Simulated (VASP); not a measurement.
Computed with optB88-vdW, VASP's PBE PAW potentials (set 64) (plane waves; VASP).

VASP ran on this input.

File POSCAR:
```
TiN
1
   -0.0000000000     2.1229066555     2.1229066555
    2.1229066555     0.0000000000     2.1229066555
    2.1229066555     2.1229066555     0.0000000000
Ti N
1 1
Direct
  0.0000000000   0.0000000000   0.0000000000
  0.5000000000   0.5000000000   0.5000000000
```

### INCAR
```
SYSTEM = TiN
PREC = Accurate
ENCUT = 520
EDIFF = 1E-7
NELM = 100
ALGO = Normal
LREAL = .FALSE.
LASPH = .TRUE.
ISMEAR = 0
SIGMA = 0.05
GGA = BO
PARAM1 = 0.1833333333
PARAM2 = 0.22
LUSE_VDW = .TRUE.
AGGAC = 0.0
LMAXMIX = 4
LWAVE = .FALSE.
LCHARG = .FALSE.
LORBIT = 11
ICHARG = 11
```

**KPOINTS**
```
k-points along high-symmetry lines
15
Line-mode
Reciprocal
  0.000000   0.000000   0.000000 ! GAMMA
  0.500000   0.000000   0.500000 ! X

  0.500000   0.000000   0.500000 ! X
  0.625000   0.250000   0.625000 ! U

  0.375000   0.375000   0.750000 ! K
  0.000000   0.000000   0.000000 ! GAMMA

  0.000000   0.000000   0.000000 ! GAMMA
  0.500000   0.500000   0.500000 ! L

  0.500000   0.500000   0.500000 ! L
  0.500000   0.250000   0.750000 ! W

  0.500000   0.250000   0.750000 ! W
  0.500000   0.000000   0.500000 ! X
```

POTCAR, in this order: Ti_sv N (PBE.64 set). Program: vasp_std. Read from the step before: CHGCAR.

Output

File OSZICAR:
```
       N       E                     dE             d eps       ncg     rms          rms(c)
DAV:   1     0.139614530144E+03    0.13961E+03   -0.92419E+03  2164   0.172E+03
DAV:   2    -0.209458295531E+01   -0.14171E+03   -0.13575E+03  2292   0.413E+02
DAV:   3    -0.128343722473E+02   -0.10740E+02   -0.10182E+02  3056   0.107E+02
DAV:   4    -0.132621766712E+02   -0.42780E+00   -0.41984E+00  2792   0.180E+01
DAV:   5    -0.132762733840E+02   -0.14097E-01   -0.14056E-01  2956   0.296E+00
DAV:   6    -0.132766352563E+02   -0.36187E-03   -0.36180E-03  2760   0.358E-01
DAV:   7    -0.132766393819E+02   -0.41256E-05   -0.41265E-05  3016   0.370E-02
DAV:   8    -0.132766394464E+02   -0.64518E-07   -0.63563E-07  2080   0.398E-03
   1 F= -.13276639E+02 E0= -.13274925E+02  d E =-.342852E-02
```

### OUTCAR
```
 val. band max:       10.6522187777   @ k =   0.0268   0.0268   0.0536

 cond. band min:      10.6732679732   @ k =   0.0357   0.0357   0.0357



 k-point     1 :       0.0000    0.0000    0.0000
  band No.  band energies     occupation
      1     -46.5294      2.00000
      2     -22.6170      2.00000
      3     -22.6170      2.00000
      4     -22.6170      2.00000
      5      -5.6980      2.00000
      6       9.2141      2.00000
      7       9.2141      2.00000
      8       9.2141      2.00000
      9      10.6311      1.51637
     10      10.6311      1.51636
     11      10.6311      1.51636
     12      11.8155      0.00000

 k-point     2 :       0.0357    0.0000    0.0357
  band No.  band energies     occupation
      1     -46.5279      2.00000
      2     -22.6248      2.00000
      3     -22.6195      2.00000
      4     -22.6195      2.00000
      5      -5.6655      2.00000
      6       8.9088      2.00000
      7       9.1142      2.00000
      8       9.1142      2.00000
      9      10.5935      1.92244
     10      10.7670      0.00167
     11      10.7670      0.00167
     12      11.8274      0.00000

 k-point     3 :       0.0714    0.0000    0.0714
  band No.  band energies     occupation
      1     -46.5232      2.00000
      2     -22.6477      2.00000
      3     -22.6269      2.00000
      4     -22.6269      2.00000
      5      -5.5710      2.00000
      6       8.2429      2.00000
      7       8.8935      2.00000
      8       8.8935      2.00000
      9      10.4842      2.00000
     10      11.0926      0.00000
     11      11.0926      0.00000
     12      11.8627      0.00000

 k-point     4 :       0.1071    0.0000    0.1071
  band No.  band energies     occupation
      1     -46.5156      2.00000
      2     -22.6840      2.00000
      3     -22.6389      2.00000
      4     -22.6389      2.00000
      5      -5.4228      2.00000
      6       7.4898      2.00000
      7       8.6508      2.00000
...
```

The density is held fixed in this step, so its total energy and stress have no physical meaning.

The compound is TiN in the rock salt structure. It was relaxed first. The electron count is odd and the run is not spin-polarised, which forces a metal.
